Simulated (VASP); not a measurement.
# Zr5Cu5Ag6 in VASP: notebook

The runs below take Zr5Cu5Ag6 through single point, with PBE.

All numbers are computed with VASP 6.6.1; they aren't measurements. Logs are shortened: lines on timing, memory, paths and dates and some standing lists are left out, and cuts for length are marked.

## 1. The cell of the first run

The cell holds a disordered packing, 16 atoms: a = 6.487 Å, b = 6.738 Å, c = 6.378 Å, α = 91.10°, β = 86.19°, γ = 87.90°.

## 2. Single point, PBE

INCAR

```
SYSTEM = Zr5Cu5Ag6
PREC = Accurate
ENCUT = 520
EDIFF = 1E-6
ISMEAR = -1
SIGMA = 0.1396
LREAL = Auto
LASPH = .True.
NELM = 100
ALGO = Normal
ISIF = 2
LWAVE = .False.
LCHARG = .False.
GGA = PE
NBANDS = 104
ISYM = 0
```

KPOINTS

```
Automatic mesh
0
Gamma
  1 1 1
  0.25 0.25 0.25
```

POSCAR

```
Zr5Cu5Ag6
1.0
    6.4823510000      0.1220010000      0.2142500000
    0.1220010000      6.7363030000     -0.0651200000
    0.2142500000     -0.0651200000      6.3738650000
Ag Zr Cu
6 5 5
Direct
    0.8209713077      0.6451359167      0.1354473539
    0.1157380955      0.5461891609      0.8580136152
    0.8326062247      0.2769516186      0.6835044680
    0.3612141462      0.7466312768      0.2012898764
    0.2893827783      0.2062753555      0.6792273434
    0.5454151424      0.4932912463      0.9254682883
    0.0829918872      0.4463670832      0.4458540325
    0.3080490129      0.2003842686      0.1545675226
    0.5901199039      0.0034928758      0.4150689208
    0.6380277184      0.9613679614      0.8502288396
    0.0593666100     -0.0660264613      0.4569339107
    0.0621916500      0.9829980928      0.9039073270
    0.8077232792      0.6702805303      0.6506571689
    0.5362229299      0.4396049840      0.4206558052
    0.3682456469      0.7286406312      0.6340050265
    0.8317058894      0.2567096724      0.1988035434
```

Potentials or basis: VASP PAW PBE potentials, release 64 (Ag, Zr_sv, Cu).

Command:

```
$ cat potpaw_PBE.64/Ag/POTCAR potpaw_PBE.64/Zr_sv/POTCAR potpaw_PBE.64/Cu/POTCAR > POTCAR
$ mpirun -np 1 vasp_std > vasp.out
```

OUTCAR:

```text
SYSTEM = Zr5Cu5Ag6
   PREC = Accurate
   ENCUT = 520
   EDIFF = 1E-6
   ISMEAR = -1
   LREAL = Auto
   LASPH = .True.
   NELM = 100
   ISIF = 2
   GGA = PE
   ISYM = 0

 ion  position               nearest neighbor table
   1  0.821  0.645  0.135-   6 2.54   2 2.58  16 2.65  14 2.91   7 3.00   4 3.04  10 3.08  13 3.11
                            12 3.15   9 3.24  11 3.30
   2  0.116  0.546  0.858-  15 2.48   1 2.58  13 2.59   5 2.71   7 2.72   6 2.86   3 2.89  12 2.96
                             4 3.11   8 3.29  11 3.72
   3  0.833  0.277  0.684-   7 2.47  13 2.66   6 2.70  10 2.71  14 2.84  12 2.88   2 2.89   5 2.98
                            11 2.99   9 3.04  16 3.09   5 3.57
   4  0.361  0.747  0.201-   6 2.63  11 2.72   9 2.72  15 2.77  14 2.77   1 3.04   8 3.09   2 3.11
                             7 3.13  10 3.18   8 3.72
   5  0.289  0.206  0.679-  12 2.54   7 2.61   2 2.71  14 2.77   9 2.79  11 2.83   3 2.98  10 3.03
                             8 3.04   6 3.07   8 3.34   3 3.57
   6  0.545  0.493  0.925-   1 2.54   4 2.63  13 2.69   3 2.70  15 2.75   2 2.86   8 2.90  16 3.06
                             5 3.07  14 3.18  10 3.27  10 3.63
   7  0.083  0.446  0.446-   3 2.47  13 2.57   5 2.61  16 2.68   2 2.72   8 2.77  14 2.93  15 2.99
                             1 3.00   4 3.13  11 3.28  11 3.46
   8  0.308  0.200  0.155-  12 2.77   7 2.77  14 2.84   9 2.86   6 2.90   5 3.04  11 3.08   4 3.09
                            16 3.09  10 3.17   2 3.29   5 3.34   4 3.72
   9  0.590  0.003  0.415-  16 2.70   4 2.72  15 2.73   5 2.79  10 2.83   8 2.86  14 2.95   3 3.04
                            13 3.08  11 3.09   1 3.24  11 3.49  10 3.60
  10  0.638  0.961  0.850-  13 2.50   3 2.71  15 2.80  12 2.80   9 2.83   5 3.03   1 3.08   8 3.17
                             4 3.18   6 3.27  16 3.30  11 3.58   9 3.60   6 3.63
  11  0.059  0.934  0.457-  15 2.71  13 2.72   4 2.72   5 2.83  12 2.86   3 2.99   8 3.08   9 3.09
                            16 3.14   7 3.28   1 3.30   7 3.46   9 3.49  10 3.58   2 3.72
  12  0.062  0.983  0.904-   5 2.54   8 2.77  10 2.80  11 2.86   3 2.88   2 2.96   1 3.15
  13  0.808  0.670  0.651-  10 2.50   7 2.57   2 2.59   3 2.66   6 2.69  11 2.72   9 3.08   1 3.11

  14  0.536  0.440  0.421-  15 2.53  16 2.57   4 2.77   5 2.77   3 2.84   8 2.84   1 2.91   7 2.93
                             9 2.95   6 3.18
  15  0.368  0.729  0.634-   2 2.48  14 2.53  11 2.71   9 2.73   6 2.75   4 2.77  10 2.80   7 2.99

  16  0.832  0.257  0.199-  14 2.57   1 2.65   7 2.68   9 2.70   6 3.06   3 3.09   8 3.09  11 3.14
                            10 3.30

IMPORTANT INFORMATION: All symmetrisations will be switched off!
NOSYMM: (Re-)initialisation of all symmetry stuff for point group C_1.

----------------------------------------------------------------------------------------

                                     Primitive cell

  volume of cell :     277.8931

  direct lattice vectors                    reciprocal lattice vectors
     6.482351000  0.122001000  0.214250000     0.154491227 -0.002848469 -0.005222144
     0.122001000  6.736303000 -0.065120000    -0.002848469  0.148516562  0.001613100
     0.214250000 -0.065120000  6.373865000    -0.005222144  0.001613100  0.157082695

  length of vectors
     6.487037983  6.737722387  6.377797325     0.154605704  0.148552634  0.157177752

  position of ions in fractional coordinates (direct lattice)
     0.820971308  0.645135917  0.135447354
     0.115738095  0.546189161  0.858013615
     0.832606225  0.276951619  0.683504468
     0.361214146  0.746631277  0.201289876
     0.289382778  0.206275355  0.679227343
     0.545415142  0.493291246  0.925468288
[... 8 lines left out ...]
     0.368245647  0.728640631  0.634005026
     0.831705889  0.256709672  0.198803543

  ion indices of the primitive-cell ions
   primitive index   ion index
                 1           1
                 2           2
                 3           3
                 4           4
                 5           5
                 6           6
[... 8 lines left out ...]
                15          15
                16          16

----------------------------------------------------------------------------------------

 KPOINTS: Automatic mesh

Automatic generation of k-mesh.
 Grid dimensions read from file:
 generate k-points for:    1    1    1

 Generating k-lattice:

  Cartesian coordinates                     Fractional coordinates (reciprocal lattice)
     0.154491227 -0.002848469 -0.005222144     1.000000000 -0.000000000  0.000000000
    -0.002848469  0.148516562  0.001613100    -0.000000000  1.000000000  0.000000000
    -0.005222144  0.001613100  0.157082695     0.000000000  0.000000000  1.000000000

  Length of vectors
     0.154605704  0.148552634  0.157177752

  Shift w.r.t. Gamma in fractional coordinates (k-lattice)
     0.250000000  0.250000000  0.250000000

 Subroutine IBZKPT returns following result:
 ===========================================

 Found      1 irreducible k-points:

 Following reciprocal coordinates:
            Coordinates               Weight
  0.250000  0.250000  0.250000      2.000000
   k-points           NKPTS =      1   k-points in BZ     NKDIM =      1   number of bands    NBANDS=    104
   number of dos      NEDOS =    301   number of ions     NIONS =     16
   total plane-waves  NPLWV = 115200
   dimension x,y,z NGX =    48 NGY =   50 NGZ =   48
   dimension x,y,z NGXF=    96 NGYF=  100 NGZF=   96
   ions per type =               6   5   5
   NGX,Y,Z   is equivalent  to a cutoff of  12.30, 12.34, 12.51 a.u.
   NGXF,Y,Z  is equivalent  to a cutoff of  24.60, 24.67, 25.02 a.u.
 SYSTEM =  Zr5Cu5Ag6
   PREC   = accura    normal or accurate (medium, high low for compatibility)
   ISTART =      0    job   : 0-new  1-cont  2-samecut
   ICHARG =      2    charge: 1-file 2-atom 10-const
   ISPIN  =      1    spin polarized calculation?
   LNONCOLLINEAR =      F non collinear calculations
   LSORBIT =      F    spin-orbit coupling
   LASPH  =      T    aspherical Exc in radial PAW
   ENCUT  =  520.0 eV  38.22 Ry    6.18 a.u.  12.06 12.53 11.86*2*pi/ulx,y,z
   NELM   =    100;   NELMIN=  2; NELMDL= -5     # of ELM steps
   EDIFF  = 0.1E-05   stopping-criterion for ELM
   LREAL  =      T    real-space projection
   EDIFFG = 0.1E-04   stopping-criterion for IOM
   NSW    =      0    number of steps for IOM
   IBRION =     -1    ionic relax: 0-MD 1-quasi-New 2-CG
   NFREE  =      0    steps in history (QN), initial steepest desc. (CG)
   ISIF   =      2    stress and relaxation
   ISYM   =      0    0-nonsym 1-usesym 2-fastsym
   POTIM  = 0.5000    time-step for ionic-motion
   TEBEG  =    0.0;   TEEND  =   0.0 temperature during run
   PSTRESS=    0.0 pullay stress
   NELECT =     181.0000    total number of electrons
   NUPDOWN=      -1.0000    fix difference up-down
   EMIN   =  10.00;   EMAX   =-10.00  energy-range for DOS
   EFERMI =   0.00;   METHOD = LEGACY
   ISMEAR =    -1;   SIGMA  =   0.14  broadening in eV -4-tet -1-fermi 0-gaus
   EFERMI_NEDOS =   21; number of points for ismear=-14 and -15
   IALGO  =     38    algorithm
   IMIX   =      4    mixing-type and parameters
     AMIX     =   0.40;   BMIX     =  1.00
     AMIX_MAG =   1.60;   BMIX_MAG =  1.00
  volume/ion in A,a.u.               =      17.37       117.21
  Fermi-wavevector in a.u.,A,eV,Ry     =   1.419085  2.681682 27.399446  2.013802
  Thomas-Fermi vector in A             =   2.540143
   LORBIT       =      0    0 simple, 1 ext, 2 COOP (PROOUT), +10 PAW based schemes
   GGA     = PE    functional components
   LHFCALC =     F    Hartree Fock is set to
   AEXX    =    0.0000 exact exchange contribution
   IVDW    =     0    specifies the selected vdW correction
   LEPSILON=     F    determine dielectric tensor
   LRPA    =     F    only Hartree local field effects (RPA)
 non-spin polarized calculation
  energy-cutoff  :      520.00
  volume of cell :      277.89
 maximum number of plane-waves:      7489
 NGX is ok and might be reduce to    48
   NGX = 25   NGY = 25   NGZ = 23

 number of electron     181.0000015 magnetization

 Free energy of the ion-electron system (eV)
  ---------------------------------------------------
  ext. energy  EPLUGINS =         0.00000000
  ---------------------------------------------------
  free energy    TOTEN  =       -74.33725604 eV

  energy without entropy =      -73.69013783  energy(sigma->0) =      -74.01369694

 E-fermi :   8.6558     XC(G=0): -11.8094

 val. band max:        8.4431840376   @ k =   0.2500   0.2500   0.2500
 cond. band min:       8.7026700279   @ k =   0.2500   0.2500   0.2500
 fundamental gap:      0.2594859903
 Fermi energy:         8.6558052463

 k-point     1 :       0.2500    0.2500    0.2500
  band No.  band energies     occupation
      1     -40.3929      2.00000
      2     -40.3579      2.00000
      3     -40.2534      2.00000
      4     -40.1082      2.00000
      5     -40.0286      2.00000
      6     -18.7781      2.00000
[... 94 lines left out ...]
    101      10.6740      0.00000
    102      10.7347      0.00000
 [bands above 102 left out]

------------------------ aborting loop because EDIFF is reached ----------------------------------------

  FORCE on cell =-STRESS in cart. coord.  units (eV):
  Direction    XX          YY          ZZ          XY          YZ          ZX
  --------------------------------------------------------------------------------------
  -------------------------------------------------------------------------------------
  Total       13.6913428     13.9463368     12.7247926      2.8076199      2.5956537     -4.3309165
  in kB       78.9366825     80.4068362     73.3640908     16.1871776     14.9650982    -24.9696606
  external PRESSURE =      77.5692032 kB  Pullay stress =       0.0000000 kB

 VOLUME and BASIS-vectors are now :
 -----------------------------------------------------------------------------
  energy-cutoff  :      520.00
  volume of cell :      277.89
      direct lattice vectors                 reciprocal lattice vectors
     6.482351000  0.122001000  0.214250000     0.154491227 -0.002848469 -0.005222144
     0.122001000  6.736303000 -0.065120000    -0.002848469  0.148516562  0.001613100
     0.214250000 -0.065120000  6.373865000    -0.005222144  0.001613100  0.157082695

 POSITION                                       TOTAL-FORCE (eV/Angst)
 -----------------------------------------------------------------------------------
      5.42955      4.43717      0.99721         0.272280      1.415299      1.592094
      1.00072      3.63754      5.45809         0.356603      0.055807      1.492262
      5.57747      1.92270      4.51692        -1.232965     -0.589000      1.289582
      2.47573      5.06050      1.31176        -0.542633     -0.526530     -0.671176
      2.04657      1.38061      4.37787         1.203928     -0.459998      0.884691
      3.79404      3.32923      5.98354        -0.611133     -1.090619     -1.267781
[... 8 lines left out ...]
      2.61183      4.91198      4.07251         0.582717      0.186500     -0.192145
      5.46532      1.81780      1.42862        -0.028079     -0.822462     -0.827088
 -----------------------------------------------------------------------------------
    total drift:                               -0.006061     -0.001053      0.003362

  FREE ENERGIE OF THE ION-ELECTRON SYSTEM (eV)
  ---------------------------------------------------
  free  energy   TOTEN  =       -74.3372560423 eV

  energy  without entropy=      -73.6901378309  energy(sigma->0) =      -74.01369694
```

It took 2.4 min on 1 thread of AMD EPYC 7R43 (Zen 3), shared host; peak memory 0.3 GiB.

Results:

| Property | Result |
| --- | --- |
| Free energy | -74.3373 eV |
| Pressure | 7.8 GPa |
| Largest force | 3.651 eV/Å |
| Band gap on the k mesh | zero (an odd number of electrons rules out a gap without spin polarisation) |

Forces in eV/Å, atoms in the order of the input:
```
Ag   0.272  1.415  1.592
Ag   0.357  0.056  1.492
Ag  -1.233 -0.589  1.290
Ag  -0.543 -0.527 -0.671
Ag   1.204 -0.460  0.885
Ag  -0.611 -1.091 -1.268
Zr   1.281  1.138 -3.224
Zr  -0.052  0.827 -0.683
Zr   1.209  0.274 -0.661
Zr  -0.622 -0.222  2.199
Zr  -0.933  0.609 -0.015
Cu  -0.463 -0.895  0.428
Cu  -0.758  0.034 -0.518
Cu   0.337  0.064  0.174
Cu   0.583  0.186 -0.192
Cu  -0.028 -0.822 -0.827
```

Stress tensor (GPa, compression positive):
```
 7.89  1.62 -2.50
 1.62  8.04  1.50
-2.50  1.50  7.34
```

Levels at points of the mesh, in eV from the Fermi level:
```csv
k point,band 86,band 87,band 88,band 89,band 90,band 91,band 92,band 93,band 94,band 95
"(0.25, 0.25, 0.25)",-0.96,-0.87,-0.65,-0.49,-0.21,0.05,0.23,0.29,0.54,0.69
```

Caveat: the k points lie up to 0.99 Å⁻¹ apart, too coarse for converged energies and pressures of a metal; the atoms stand as in a frame of molecular dynamics.

## 3. Single point, PBE

INCAR

```
SYSTEM = Zr5Cu5Ag6
PREC = Accurate
ENCUT = 520
EDIFF = 1E-7
ISMEAR = -1
SIGMA = 0.05
LREAL = Auto
LASPH = .True.
NELM = 100
ALGO = Normal
ISIF = 2
LWAVE = .False.
LCHARG = .True.
GGA = PE
LELF = .True.
LVHAR = .True.
NBANDS = 104
ISYM = 0
```

KPOINTS is that of step 2.

POSCAR

```
Zr5Cu5Ag6
1.0
    6.4823510000      0.1220010000      0.2142500000
    0.1220010000      6.7363030000     -0.0651200000
    0.2142500000     -0.0651200000      6.3738650000
Ag Zr Cu
6 5 5
Direct
    0.7586039805      0.6306459301      0.2171915722
    0.0789306635      0.5334452884      0.8998267241
    0.8455559356      0.2469800477      0.7066969541
    0.3125598309      0.7556779617      0.1650081709
    0.2922620097      0.1901900085      0.7064770022
    0.5391222128      0.4792497196      0.9204510619
    0.1109976632      0.4544277787      0.4115637980
    0.3609661849      0.2169599285      0.1537323783
    0.5898275233      0.9818146045      0.4227612634
    0.6196373300      0.9327253442      0.8866693563
    0.0536961936      0.9618009176      0.4593734047
    0.0345642407      0.9458659355      0.9651475833
    0.7958075439      0.6680258670      0.6141579839
    0.5265098227      0.4086877260      0.4907874602
    0.3552879200      0.7015131298      0.6280172389
    0.8292887155      0.2018314221      0.1801392334
```

Potentials or basis: VASP PAW PBE potentials, release 64 (Ag, Zr_sv, Cu).

Command:

```
$ cat potpaw_PBE.64/Ag/POTCAR potpaw_PBE.64/Zr_sv/POTCAR potpaw_PBE.64/Cu/POTCAR > POTCAR
$ mpirun -np 1 vasp_std > vasp.out
```

Run time: 2.9 min. Hardware: 1 thread of AMD EPYC 7R43 (Zen 3), shared host; peak memory 0.3 GiB.

Results (log left out):

* Free energy: -75.5224 eV
* Pressure: 5.1 GPa
* Largest force: 1.665 eV/Å
* Band gap on the k mesh: zero (an odd number of electrons rules out a gap without spin polarisation)

Forces on the atoms (eV/Å):
```
Ag   0.175  0.037 -0.272
Ag  -0.210  0.184  0.191
Ag  -0.320  0.605  0.319
Ag   0.434 -0.141  0.386
Ag  -0.177 -0.371  0.741
Ag   0.529  0.320 -1.546
Zr  -0.816 -0.518 -0.301
Zr  -1.287 -0.231  0.161
Zr  -0.013 -0.015  0.305
Zr   0.278 -0.301  0.550
Zr   0.059 -0.407 -0.235
Cu  -0.117 -0.056 -0.431
Cu   0.101 -0.313  0.578
Cu   1.297 -0.091 -0.520
Cu   0.008  0.778  0.282
Cu   0.057  0.519 -0.208
```

Stress tensor (GPa, compression positive):
```
 5.38 -0.20 -0.60
-0.20  5.22  2.06
-0.60  2.06  4.74
```

Levels at points of the mesh, in eV from the Fermi level:
```tsv
k point	band 86	band 87	band 88	band 89	band 90	band 91	band 92	band 93	band 94	band 95
(0.25, 0.25, 0.25)	-0.97	-0.86	-0.70	-0.43	-0.31	0.01	0.14	0.28	0.52	0.63
```

Caveat: the k points lie up to 0.99 Å⁻¹ apart, too coarse for converged energies and pressures of a metal; the atoms stand as in a frame of molecular dynamics.
